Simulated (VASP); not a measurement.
Output of a VASP run:

File OUTCAR:
```
 ion  position               nearest neighbor table
   1  0.333  0.667  0.999-   4 2.67   4 2.67   4 2.67   2 3.40   2 3.40   2 3.40   3 3.53   3 3.53
                             3 3.53   3 3.84   3 3.84   3 3.84
   2  0.000  0.000  0.418-   4 1.72   3 2.71   3 2.71   3 2.71   1 3.40   1 3.40   1 3.40
   3  0.667  0.333  0.542-   2 2.71   2 2.71   2 2.71   1 3.53   1 3.53   1 3.53   1 3.84   1 3.84
                             1 3.84
   4  0.000  0.000  0.085-   2 1.72   1 2.67   1 2.67   1 2.67
  LATTYP: Found a hexagonal cell.
 ALAT       =     4.5550490396
 C/A-ratio  =     1.1332520500
 Subroutine PRICEL returns:
 Original cell was already a primitive cell.
 Subroutine GETGRP returns: Found  6 space group operations
The static configuration has the point symmetry C_3v.
The dynamic configuration has the point symmetry C_3v.
 Subroutine INISYM returns: Found  6 space group operations
 Subroutine IBZKPT returns following result:
 Found     17 irreducible k-points:

 Following reciprocal coordinates:
            Coordinates               Weight
  0.000000  0.000000  0.000000      1.000000
  0.200000  0.000000  0.000000      6.000000
  0.400000 -0.000000  0.000000      6.000000
  0.200000  0.200000  0.000000      6.000000
  0.400000  0.200000  0.000000      6.000000
  0.000000  0.000000  0.250000      2.000000
  0.200000  0.000000  0.250000      6.000000
  0.000000  0.200000  0.250000      6.000000
  0.400000 -0.000000  0.250000      6.000000
  0.000000  0.400000  0.250000      6.000000
  0.200000  0.200000  0.250000     12.000000
  0.400000  0.200000  0.250000     12.000000
  0.000000  0.000000  0.500000      1.000000
  0.200000  0.000000  0.500000      6.000000
  0.400000 -0.000000  0.500000      6.000000
  0.200000  0.200000  0.500000      6.000000
  0.400000  0.200000  0.500000      6.000000
   k-points           NKPTS =     17   k-points in BZ     NKDIM =     17   number of bands    NBANDS=     23
   number of dos      NEDOS =    301   number of ions     NIONS =      4
   total plane-waves  NPLWV =  32400
   dimension x,y,z NGX =    30 NGY =   30 NGZ =   36
   dimension x,y,z NGXF=    60 NGYF=   60 NGZF=   72
   ions per type =               1   1   1   1
   PREC   = accura    normal or accurate (medium, high low for compatibility)
   ISTART =      0    job   : 0-new  1-cont  2-samecut
   ICHARG =      2    charge: 1-file 2-atom 10-const
   ISPIN  =      1    spin polarized calculation?
   LNONCOLLINEAR =      F non collinear calculations
   LSORBIT =      F    spin-orbit coupling
   INIWAV =      1    electr: 0-lowe 1-rand  2-diag
   ENCUT  =  400.0 eV  29.40 Ry    5.42 a.u.   7.43  7.43  8.42*2*pi/ulx,y,z
   NELM   =    100;   NELMIN=  2; NELMDL= -5     # of ELM steps
   EDIFF  = 0.1E-05   stopping-criterion for ELM
   LREAL  =      F    real-space projection
   NLSPLINE    = F    spline interpolate recip. space projectors
   LMAXMIX     =    4 max onsite mixed and CHGCAR
   VOSKOWN=      0    Vosko Wilk Nusair interpolation
   EDIFFG = -.2E-01   stopping-criterion for IOM
   NSW    =     60    number of steps for IOM
   NBLOCK =      1;   KBLOCK =     60    inner block; outer block
   IBRION =      2    ionic relax: 0-MD 1-quasi-New 2-CG
   NFREE  =      1    steps in history (QN), initial steepest desc. (CG)
   ISIF   =      3    stress and relaxation
   ISYM   =      2    0-nonsym 1-usesym 2-fastsym
   TEIN   =    0.0    initial temperature
   TEBEG  =    0.0;   TEEND  =   0.0 temperature during run
   SMASS  =  -3.00    Nose mass-parameter (am)
   PSTRESS=    0.0 pullay stress
   NELECT =      38.0000    total number of electrons
   EFERMI =   0.00;   METHOD = LEGACY
   ISMEAR =     0;   SIGMA  =   0.05  broadening in eV -4-tet -1-fermi 0-gaus
   IALGO  =     38    algorithm
   LDIAG  =      T    sub-space diagonalisation (order eigenvalues)
   IMIX   =      4    mixing-type and parameters
     AMIX     =   0.40;   BMIX     =  1.00
     AMIX_MAG =   1.60;   BMIX_MAG =  1.00
     AMIN     =   0.10
   GGA     = PS    functional components
   VOSKOWN =     0    Vosko Wilk Nusair interpolation
...
```

**OSZICAR**
```
       N       E                     dE             d eps       ncg     rms          rms(c)
DAV:   1     0.288451137664E+03    0.28845E+03   -0.16422E+04   782   0.193E+03
DAV:   2     0.164989257951E+02   -0.27195E+03   -0.26791E+03   897   0.444E+02
DAV:   3    -0.142536113322E+02   -0.30753E+02   -0.30284E+02  1014   0.145E+02
DAV:   4    -0.155861466904E+02   -0.13325E+01   -0.13318E+01  1270   0.282E+01
DAV:   5    -0.156140191765E+02   -0.27872E-01   -0.27872E-01  1023   0.297E+00    0.553E+00
DAV:   6    -0.152437888208E+02    0.37023E+00   -0.54105E-01  1139   0.953E+00    0.306E+00
DAV:   7    -0.151640384844E+02    0.79750E-01   -0.63623E-01  1036   0.497E+00    0.663E-01
DAV:   8    -0.151643689608E+02   -0.33048E-03   -0.89248E-02   937   0.237E+00    0.361E-01
DAV:   9    -0.151646850796E+02   -0.31612E-03   -0.79923E-03  1144   0.581E-01    0.795E-02
DAV:  10    -0.151647542079E+02   -0.69128E-04   -0.55103E-04  1104   0.190E-01    0.265E-02
DAV:  11    -0.151647695238E+02   -0.15316E-04   -0.64615E-05  1120   0.461E-02    0.113E-02
DAV:  12    -0.151647720620E+02   -0.25381E-05   -0.10526E-05   901   0.268E-02    0.259E-03
DAV:  13    -0.151647717911E+02    0.27093E-06   -0.11295E-06   778   0.867E-03
   1 F= -.15164772E+02 E0= -.15164771E+02  d E =-.151648E+02
       N       E                     dE             d eps       ncg     rms          rms(c)
DAV:   1    -0.151670991621E+02   -0.23271E-02   -0.65605E-02   978   0.256E+00    0.262E-01
DAV:   2    -0.151656769423E+02    0.14222E-02   -0.43581E-03   985   0.943E-01    0.137E-01
DAV:   3    -0.151650927623E+02    0.58418E-03   -0.12854E-03  1231   0.409E-01    0.269E-02
DAV:   4    -0.151650901425E+02    0.26198E-05   -0.14204E-04   978   0.101E-01    0.122E-02
DAV:   5    -0.151650895490E+02    0.59348E-06   -0.11751E-05  1056   0.358E-02    0.373E-03
DAV:   6    -0.151650898502E+02   -0.30125E-06   -0.10952E-06   622   0.100E-02
   2 F= -.15165090E+02 E0= -.15165089E+02  d E =-.318059E-03
       N       E                     dE             d eps       ncg     rms          rms(c)
DAV:   1    -0.151653501314E+02   -0.26058E-03   -0.75415E-03   978   0.873E-01    0.887E-02
DAV:   2    -0.151651854815E+02    0.16465E-03   -0.50265E-04   971   0.321E-01    0.464E-02
DAV:   3    -0.151651185179E+02    0.66964E-04   -0.14745E-04  1238   0.140E-01    0.915E-03
DAV:   4    -0.151651188618E+02   -0.34386E-06   -0.16797E-05   978   0.346E-02    0.417E-03
DAV:   5    -0.151651191605E+02   -0.29873E-06   -0.12339E-06   615   0.125E-02
   3 F= -.15165119E+02 E0= -.15165119E+02  d E =-.347369E-03
```

File OUTCAR:
```
------------------------ aborting loop because EDIFF is reached ----------------------------------------
  FORCE on cell =-STRESS in cart. coord.  units (eV):
  Direction    XX          YY          ZZ          XY          YZ          ZX
  --------------------------------------------------------------------------------------
  Total        0.0096825      0.0096825      0.0699068     -0.0000000      0.0000000      0.0000000
  in kB        0.1676610      0.1676610      1.2104956     -0.0000000      0.0000000      0.0000000
  external PRESSURE =       0.5152725 kB  Pullay stress =       0.0000000 kB
  volume of cell :       92.53
      direct lattice vectors                 reciprocal lattice vectors
     4.546222085 -0.000000000  0.000000000     0.219962857  0.126995601  0.000000000
    -2.273111042  3.937144262 -0.000000000     0.000000000  0.253991201  0.000000000
    -0.000000000  0.000000000  5.169334785    -0.000000000  0.000000000  0.193448488
  FREE ENERGIE OF THE ION-ELECTRON SYSTEM (eV)
  ---------------------------------------------------
  free  energy   TOTEN  =       -15.1651191605 eV

  energy  without entropy=      -15.1651184147  energy(sigma->0) =      -15.16511879

 reached required accuracy - stopping structural energy minimisation
```
(Selected blocks of OUTCAR.)

### POSCAR
```
BaGaSnH
1
    4.5550490396     0.0000000000    -0.0000000000
   -2.2775245198     3.9447886322     0.0000000000
    0.0000000000    -0.0000000000     5.1620186621
Ba Ga Sn H
1 1 1 1
Direct
  0.3333330000   0.6666670000   0.9991149999
  0.0000000000   0.0000000000   0.4176571318
  0.6666670000   0.3333330000   0.5419245013
  1.0000000000   1.0000000000   0.0850033670
```

### Question
Reconstruct the remaining input files.

### Answer
This is not unique; one that fits is the input of the run itself, PBEsol GGA, plane waves, VASP's PBE PAW potentials (set 64).

**INCAR**
```
LREAL  =  .FALSE.   # projection in real space or not
ISIF  =  3
ENCUT  =  400   # plane-wave cut-off (eV)
NELM  =  100
SIGMA  =  0.05
SYSTEM  =  BaGaSnH
GGA  =  PS
EDIFF  =  1E-6   # SCF stop (eV)
PREC  =  Accurate
LWAVE  =  .FALSE.
LMAXMIX  =  4   # l cut-off of mixed one-centre charges
LASPH  =  .TRUE.   # aspherical one-centre terms
NSW  =  60   # most ionic steps
ISMEAR  =  0   # Gaussian
ALGO  =  Normal
EDIFFG  =  -0.02   # ionic stop
LCHARG  =  .FALSE.
IBRION  =  2   # conjugate gradients
```

**KPOINTS**
```
Automatic mesh
0
Gamma
5 5 4
0 0 0
```

POTCAR, in this order: Ba_sv Ga_d Sn_d H (PBE.64 set). Program: vasp_std.

The structure comes from a computed database's BaGaSnH entry (P3m1); how it stands against other phases isn't given here. This run relaxes it. Symmetry was kept, so distortions that lower it aren't found. The start is the result of an earlier pass.
